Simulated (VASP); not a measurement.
# ScCuSO (P3m1) in VASP: further runs

The runs below take ScCuSO through single point, relaxation of cell and atoms, with LDA.

All numbers are computed with VASP 6.6.1; they aren't measurements. Logs are shortened: lines on timing, memory, paths and dates and some standing lists are left out, and cuts for length are marked.

### Step 1. The cell of the first run

Symmetry: P3m1, No. 156, trigonal system. Conventional cell: a = 3.330 Å, b = 3.330 Å, c = 5.730 Å, α = 90.00°, β = 90.00°, γ = 120.00°. Sc (site symmetry 3m) has 3 O at 2.18 Å and 3 S at 2.46 Å and 3 Cu at 2.82 Å within 2.9 Å. Within 2.8 Å of Cu (site symmetry 3m) lie 1 S at 2.13 Å and 3 O at 2.19 Å. S (site symmetry 3m) has 1 Cu at 2.13 Å and 3 Sc at 2.46 Å within 2.8 Å. Within 2.9 Å of O (site symmetry 3m) lie 3 Sc at 2.18 Å and 3 Cu at 2.19 Å.

### Step 2. Single point, LDA

Input file INCAR:

```
SYSTEM = ScCuSO
PREC = Accurate ; ENCUT = 520
EDIFF = 1E-6 ; ISMEAR = 0
SIGMA = 0.1 ; LREAL = .False.
LASPH = .True. ; NELM = 80
ALGO = Normal ; ISIF = 2
LWAVE = .False. ; LCHARG = .False.
NBANDS = 25
```

Input file KPOINTS:

```
regular mesh
0
Gamma
  6 6 4
  0 0 0
```

Input file POSCAR:

```
ScCuSO
1.0
    3.3295441019     -0.0000026411      0.0000000000
   -1.6647697637      2.8834710959      0.0000000000
    0.0000000000      0.0000000000      5.7296355206
Sc Cu S O
1 1 1 1
Direct
    0.0000000000      0.0000000000      0.0436003747
    0.3333333333      0.6666666667      0.4029824470
    0.3333333333      0.6666666667      0.7749760421
    0.6666666667      0.3333333333      0.2212411362
```

Potentials or basis: VASP PAW LDA potentials, release 64 (Sc_sv, Cu, S, O).

On the command line:

```bash
$ cat potpaw_LDA.64/Sc_sv/POTCAR potpaw_LDA.64/Cu/POTCAR potpaw_LDA.64/S/POTCAR potpaw_LDA.64/O/POTCAR > POTCAR
$ mpirun -np 1 vasp_std > vasp.out
```

OUTCAR:

```text
SYSTEM = ScCuSO
   PREC = Accurate
   ENCUT = 520
   EDIFF = 1E-6
   ISMEAR = 0
   LREAL = .False.
   LASPH = .True.
   NELM = 80
   ISIF = 2

 ion  position               nearest neighbor table
   1  0.000  0.000  0.044-   4 2.18   4 2.18   4 2.18   3 2.46   3 2.46   3 2.46   2 2.82   2 2.82
                             2 2.82
   2  0.333  0.667  0.403-   3 2.13   4 2.19   4 2.19   4 2.19   1 2.82   1 2.82   1 2.82
   3  0.333  0.667  0.775-   2 2.13   1 2.46   1 2.46   1 2.46
   4  0.667  0.333  0.221-   1 2.18   1 2.18   1 2.18   2 2.19   2 2.19   2 2.19

  LATTYP: Found a hexagonal cell.
 ALAT       =     3.3295441019
 C/A-ratio  =     1.7208468623

  Lattice vectors:

 A1 = (   3.3295441019,  -0.0000026411,   0.0000000000)
 A2 = (  -1.6647697637,   2.8834710959,   0.0000000000)
 A3 = (   0.0000000000,   0.0000000000,   5.7296355206)

Analysis of symmetry for initial positions (statically):
=====================================================================
 Subroutine PRICEL returns:
 Original cell was already a primitive cell.

 Routine SETGRP: Setting up the symmetry group for a
 hexagonal supercell.

 Subroutine GETGRP returns: Found  6 space group operations
 (whereof  6 operations were pure point group operations)
 out of a pool of 24 trial point group operations.

The static configuration has the point symmetry C_3v.

Analysis of symmetry for dynamics (positions and initial velocities):
=====================================================================
 Subroutine PRICEL returns:
 Original cell was already a primitive cell.

 Routine SETGRP: Setting up the symmetry group for a
 hexagonal supercell.

 Subroutine GETGRP returns: Found  6 space group operations
 (whereof  6 operations were pure point group operations)
 out of a pool of 24 trial point group operations.

The dynamic configuration has the point symmetry C_3v.

 Subroutine INISYM returns: Found  6 space group operations
 (whereof  6 operations are pure point group operations),
 and found     1 'primitive' translations

----------------------------------------------------------------------------------------

                                     Primitive cell

  volume of cell :      55.0082

  direct lattice vectors                    reciprocal lattice vectors
     3.329544102 -0.000002641  0.000000000     0.300341556  0.173401961  0.000000000
    -1.664769764  2.883471096  0.000000000     0.000000275  0.346804398  0.000000000
     0.000000000  0.000000000  5.729635521     0.000000000  0.000000000  0.174531172

  length of vectors
     3.329544102  3.329544102  5.729635521     0.346804398  0.346804398  0.174531172

  position of ions in fractional coordinates (direct lattice)
     0.000000000  0.000000000  0.043600375
     0.333333333  0.666666667  0.402982447
     0.333333333  0.666666667  0.774976042
     0.666666667  0.333333333  0.221241136

  ion indices of the primitive-cell ions
   primitive index   ion index
                 1           1
                 2           2
                 3           3
                 4           4

----------------------------------------------------------------------------------------

 KPOINTS: regular mesh

Automatic generation of k-mesh.
 Grid dimensions read from file:
 generate k-points for:    6    6    4

 Generating k-lattice:

  Cartesian coordinates                     Fractional coordinates (reciprocal lattice)
     0.050056926  0.028900327  0.000000000     0.166666667  0.000000000  0.000000000
     0.000000046  0.057800733  0.000000000     0.000000000  0.166666667  0.000000000
     0.000000000  0.000000000  0.043632793     0.000000000  0.000000000  0.250000000

  Length of vectors
     0.057800733  0.057800733  0.043632793

  Shift w.r.t. Gamma in fractional coordinates (k-lattice)
     0.000000000  0.000000000  0.000000000

 Subroutine IBZKPT returns following result:
 ===========================================

 Found     24 irreducible k-points:

 Following reciprocal coordinates:
            Coordinates               Weight
  0.000000  0.000000  0.000000      1.000000
  0.166667  0.000000  0.000000      6.000000
  0.333333  0.000000  0.000000      6.000000
  0.500000  0.000000  0.000000      3.000000
  0.166667  0.166667  0.000000      6.000000
  0.333333  0.166667  0.000000     12.000000
[... 16 lines left out ...]
  0.333333  0.166667  0.500000     12.000000
  0.333333  0.333333  0.500000      2.000000
   k-points           NKPTS =     24   k-points in BZ     NKDIM =     24   number of bands    NBANDS=     25
   number of dos      NEDOS =    301   number of ions     NIONS =      4
   total plane-waves  NPLWV =  37632
   dimension x,y,z NGX =    28 NGY =   28 NGZ =   48
   dimension x,y,z NGXF=    56 NGYF=   56 NGZF=   96
   ions per type =               1   1   1   1
   NGX,Y,Z   is equivalent  to a cutoff of  13.98, 13.98, 13.93 a.u.
   NGXF,Y,Z  is equivalent  to a cutoff of  27.96, 27.96, 27.85 a.u.
 SYSTEM =  ScCuSO
   PREC   = accura    normal or accurate (medium, high low for compatibility)
   ISTART =      0    job   : 0-new  1-cont  2-samecut
   ICHARG =      2    charge: 1-file 2-atom 10-const
   ISPIN  =      1    spin polarized calculation?
   LNONCOLLINEAR =      F non collinear calculations
   LSORBIT =      F    spin-orbit coupling
   LASPH  =      T    aspherical Exc in radial PAW
   ENCUT  =  520.0 eV  38.22 Ry    6.18 a.u.   6.19  6.19 10.65*2*pi/ulx,y,z
   NELM   =     80;   NELMIN=  2; NELMDL= -5     # of ELM steps
   EDIFF  = 0.1E-05   stopping-criterion for ELM
   LREAL  =      F    real-space projection
   EDIFFG = 0.1E-04   stopping-criterion for IOM
   NSW    =      0    number of steps for IOM
   IBRION =     -1    ionic relax: 0-MD 1-quasi-New 2-CG
   NFREE  =      0    steps in history (QN), initial steepest desc. (CG)
   ISIF   =      2    stress and relaxation
   ISYM   =      2    0-nonsym 1-usesym 2-fastsym
   POTIM  = 0.5000    time-step for ionic-motion
   TEBEG  =    0.0;   TEEND  =   0.0 temperature during run
   PSTRESS=    0.0 pullay stress
   NELECT =      34.0000    total number of electrons
   NUPDOWN=      -1.0000    fix difference up-down
   EMIN   =  10.00;   EMAX   =-10.00  energy-range for DOS
   EFERMI =   0.00;   METHOD = LEGACY
   ISMEAR =     0;   SIGMA  =   0.10  broadening in eV -4-tet -1-fermi 0-gaus
   EFERMI_NEDOS =   21; number of points for ismear=-14 and -15
   IALGO  =     38    algorithm
   IMIX   =      4    mixing-type and parameters
     AMIX     =   0.40;   BMIX     =  1.00
     AMIX_MAG =   1.60;   BMIX_MAG =  1.00
  volume/ion in A,a.u.               =      13.75        92.80
  Fermi-wavevector in a.u.,A,eV,Ry     =   1.394522  2.635265 26.459141  1.944692
  Thomas-Fermi vector in A             =   2.518063
   LORBIT       =      0    0 simple, 1 ext, 2 COOP (PROOUT), +10 PAW based schemes
   GGA     = CA    functional components
   LHFCALC =     F    Hartree Fock is set to
   AEXX    =    0.0000 exact exchange contribution
   IVDW    =     0    specifies the selected vdW correction
   LEPSILON=     F    determine dielectric tensor
   LRPA    =     F    only Hartree local field effects (RPA)
 non-spin polarized calculation
 Gauss-broadening in eV      SIGMA  =   0.10
  energy-cutoff  :      520.00
  volume of cell :       55.01
 maximum number of plane-waves:      1500
 NGX is ok and might be reduce to    28
   NGX = 13   NGY = 13   NGZ = 21

 number of electron      34.0000000 magnetization

 Free energy of the ion-electron system (eV)
  ---------------------------------------------------
  ext. energy  EPLUGINS =         0.00000000
  ---------------------------------------------------
  free energy    TOTEN  =       -28.28449587 eV

  energy without entropy =      -28.28435232  energy(sigma->0) =      -28.28442410

 E-fermi :   5.8846     XC(G=0): -11.5289

 val. band max:        5.7317165811   @ k =   0.0000   0.0000   0.0000
 cond. band min:       6.0170052420   @ k =   0.0000   0.0000   0.0000
 fundamental gap:      0.2852886608
 Fermi energy:         5.8846208925

 k-point     1 :       0.0000    0.0000    0.0000
  band No.  band energies     occupation
      1     -42.9174      2.00000
      2     -22.0511      2.00000
      3     -21.8107      2.00000
      4     -21.8107      2.00000
      5     -13.3872      2.00000
      6      -7.3276      2.00000
[... 17 lines left out ...]
     24      13.0361      0.00000
     25      14.8248      0.00000

 k-point     2 :       0.1667    0.0000    0.0000
  band No.  band energies     occupation
      1     -42.9065      2.00000
      2     -22.0300      2.00000
      3     -21.9175      2.00000
      4     -21.8315      2.00000
      5     -13.2825      2.00000
      6      -7.1390      2.00000
[... 17 lines left out ...]
     24      14.1116      0.00000
     25      14.6612      0.00000

 k-point     3 :       0.3333    0.0000    0.0000
  band No.  band energies     occupation
      1     -42.8847      2.00000
      2     -22.1532      2.00000
      3     -21.9548      2.00000
      4     -21.8727      2.00000
      5     -13.1014      2.00000
      6      -6.6512      2.00000
[... 17 lines left out ...]
     24      12.5771      0.00000
     25      13.8997      0.00000

 k-point     4 :       0.5000    0.0000    0.0000
  band No.  band energies     occupation
      1     -42.8737      2.00000
      2     -22.2547      2.00000
      3     -21.9286      2.00000
      4     -21.8931      2.00000
      5     -13.0247      2.00000
      6      -6.3237      2.00000
[... 17 lines left out ...]
     24      11.7399      0.00000
     25      13.7199      0.00000
[... 477 lines left out ...]
 k-point    22 :       0.1667    0.1667    0.5000
  band No.  band energies     occupation
      1     -42.8901      2.00000
      2     -22.0825      2.00000
      3     -21.9677      2.00000
      4     -21.8828      2.00000
      5     -13.1383      2.00000
      6      -6.7795      2.00000
[... 17 lines left out ...]
     24      13.1707      0.00000
     25      13.5001      0.00000

 k-point    23 :       0.3333    0.1667    0.5000
  band No.  band energies     occupation
      1     -42.8737      2.00000
      2     -22.1988      2.00000
      3     -21.9548      2.00000
      4     -21.9268      2.00000
      5     -13.0204      2.00000
      6      -6.3065      2.00000
[... 17 lines left out ...]
     24      12.4356      0.00000
     25      13.5802      0.00000

 k-point    24 :       0.3333    0.3333    0.5000
  band No.  band energies     occupation
      1     -42.8683      2.00000
      2     -22.1511      2.00000
      3     -22.0644      2.00000
      4     -21.9165      2.00000
      5     -12.9793      2.00000
      6      -6.1462      2.00000
[... 17 lines left out ...]
     24      11.8518      0.00000
     25      12.1272      0.00000

------------------------ aborting loop because EDIFF is reached ----------------------------------------

  FORCE on cell =-STRESS in cart. coord.  units (eV):
  Direction    XX          YY          ZZ          XY          YZ          ZX
  --------------------------------------------------------------------------------------
  -------------------------------------------------------------------------------------
  Total        0.2342065      0.2342065      0.2901663     -0.0000000      0.0000000     -0.0000000
  in kB        6.8215399      6.8215399      8.4514341     -0.0000000      0.0000000     -0.0000000
  external PRESSURE =       7.3648380 kB  Pullay stress =       0.0000000 kB

 VOLUME and BASIS-vectors are now :
 -----------------------------------------------------------------------------
  energy-cutoff  :      520.00
  volume of cell :       55.01
      direct lattice vectors                 reciprocal lattice vectors
     3.329544102 -0.000002641  0.000000000     0.300341556  0.173401961  0.000000000
    -1.664769764  2.883471096  0.000000000     0.000000275  0.346804398  0.000000000
     0.000000000  0.000000000  5.729635521     0.000000000  0.000000000  0.174531172

 POSITION                                       TOTAL-FORCE (eV/Angst)
 -----------------------------------------------------------------------------------
      0.00000      0.00000      0.24981         0.000000      0.000000     -0.058641
      0.00000      1.92231      2.30894         0.000000     -0.000000      0.025508
      0.00000      1.92231      4.44033         0.000000     -0.000000     -0.032718
      1.66477      0.96116      1.26763        -0.000000      0.000000      0.065850
 -----------------------------------------------------------------------------------
    total drift:                                0.000000     -0.000000     -0.001366

  FREE ENERGIE OF THE ION-ELECTRON SYSTEM (eV)
  ---------------------------------------------------
  free  energy   TOTEN  =       -28.2844958732 eV

  energy  without entropy=      -28.2843523187  energy(sigma->0) =      -28.28442410
```

It took 38 s on 1 thread of Intel Xeon Platinum 8488C (Sapphire Rapids), shared host; peak memory 0.18 GiB.

Results:

| Item | Value |
| --- | --- |
| Free energy | -28.2845 eV |
| Pressure | 0.7 GPa |
| Largest force | 0.066 eV/Å |
| Band gap on the k mesh | 0.29 eV, direct |

Forces on the atoms (eV/Å):
```
Sc   0.000  0.000 -0.059
Cu   0.000  0.000  0.026
S    0.000  0.000 -0.033
O    0.000  0.000  0.066
```

Levels at points of the mesh, in eV from the valence-band top:
```tsv
k point	band 15	band 16	band 17	band 18	band 19	band 20
(0.00, 0.00, 0.00)	-1.38	0.00	0.00	0.29	2.19	2.19
(0.50, 0.00, 0.00)	-1.76	-1.69	-1.13	1.43	3.00	3.48
(0.00, 0.00, 0.50)	-1.61	-0.42	-0.42	1.76	2.14	2.14
(0.50, 0.00, 0.50)	-1.80	-1.22	-0.83	1.23	2.73	3.53
```

### Step 3. Relaxation of cell and atoms, LDA

This run uses another cell than the first one, of 17.04 Å³/atom, 1.239 times its volume.

Input file INCAR:

```
SYSTEM = ScCuSO
PREC = Accurate ; ENCUT = 600
EDIFF = 1E-7 ; ISMEAR = 0
SIGMA = 0.1 ; LREAL = .FALSE.
LASPH = .TRUE. ; NELM = 60
ALGO = Normal ; ISIF = 3
LWAVE = .FALSE. ; LCHARG = .FALSE.
GGA = CA ; IBRION = 2
NSW = 100 ; EDIFFG = -0.05
```

Input file KPOINTS:

```
Automatic mesh
0
G
  6 6 4
  0 0 0
```

Input file POSCAR:

```
ScCuSO
1.0
    3.6391700000      0.0000000000      0.0000000000
   -1.8195800000      3.1516100000      0.0000000000
    0.0000000000      0.0000000000      5.9442500000
Sc Cu S O
1 1 1 1
Direct
    0.0000000000      0.0000000000      0.0000000000
    0.3333333333      0.6666666667      0.4126000000
    0.3333333333      0.6666666667      0.7760000000
    0.6666666667      0.3333333333      0.2542000000
```

Potentials or basis: VASP PAW LDA potentials, release 64 (Sc_sv, Cu, S, O).

On the command line:

```bash
$ cat potpaw_LDA.64/Sc_sv/POTCAR potpaw_LDA.64/Cu/POTCAR potpaw_LDA.64/S/POTCAR potpaw_LDA.64/O/POTCAR > POTCAR
$ mpirun -np 1 vasp_std > vasp.out
```

Wall time 7.3 min (1 thread of Intel Xeon Platinum 8488C (Sapphire Rapids), shared host); peak memory 0.22 GiB.

The run converged. Its results:

```
Free energy                            : -28.3000 eV
Relaxed volume                         : 13.81 Å³/atom
Relaxed cell                           : a = 3.337 Å, b = 3.337 Å, c = 5.729 Å, α = 90.00°, β = 90.00°, γ = 120.00°
Space group after relaxing (to 0.05 Å) : P3m1 (No. 156)
Energy gained by relaxing              : 345.4 meV/atom
Ionic steps                            : 12
Pressure after relaxing                : 0.0 GPa
Largest force after relaxing           : 0.035 eV/Å
Band gap on the k mesh                 : 0.30 eV, direct
```

Forces on the atoms (eV/Å):
```
Sc   0.000  0.000 -0.035
Cu   0.000  0.000  0.014
S    0.000  0.000  0.011
O    0.000  0.000  0.011
```

Stress tensor (GPa, compression positive):
```
-0.08  0.00  0.00
 0.00 -0.08  0.00
 0.00  0.00  0.30
```

Step by step:
```tsv
step	energy change (eV)	largest force (eV/Å)	pressure (GPa)	volume (Å³)
1	0.0000	2.2733	-15.01	68.18
2	-1.0233	2.9018	6.53	53.60
3	-1.0245	2.9003	5.93	53.86
4	-1.2816	1.1416	6.50	52.48
5	-1.3281	0.2848	5.67	52.85
6	-1.3558	0.4169	-3.23	56.34
7	-1.3683	0.3700	-0.27	55.04
8	-1.3751	0.2355	-0.12	55.10
9	-1.3789	0.2021	0.16	55.18
10	-1.3809	0.0860	-0.17	55.34
11	-1.3809	0.0767	-0.16	55.33
12	-1.3817	0.0354	0.05	55.25
```

Final structure:
```xyz
4
Lattice="3.3370 0.0000 0.0000 -1.6685 2.8899 0.0000 0.0000 0.0000 5.7293" Properties=species:S:1:pos:R:3 pbc="T T T"
Sc    0.0000    0.0000    0.2485
Cu    0.0000    1.9266    2.3067
S     0.0000    1.9266    4.4390
O     1.6685    0.9633    1.2722
```

Levels at points of the mesh, in eV from the valence-band top:
```csv
k point,band 13,band 14,band 15,band 16,band 17,band 18,band 19,band 20,band 21
"(0.00, 0.00, 0.00)",-1.85,-1.85,-1.35,0.00,0.00,0.30,2.19,2.19,2.34
"(0.50, 0.00, 0.00)",-2.31,-1.94,-1.74,-1.67,-1.11,1.44,3.01,3.47,4.23
"(0.00, 0.00, 0.50)",-1.84,-1.57,-1.57,-0.43,-0.43,1.76,2.14,2.14,2.87
"(0.50, 0.00, 0.50)",-2.39,-1.92,-1.77,-1.19,-0.81,1.24,2.75,3.52,3.67
```

Caveat: the volume moved by over 15 % at a fixed basis, so the end points are rough; the relaxation stopped at a loose force limit of 0.05 eV/Å, so its end isn't a converged minimum.
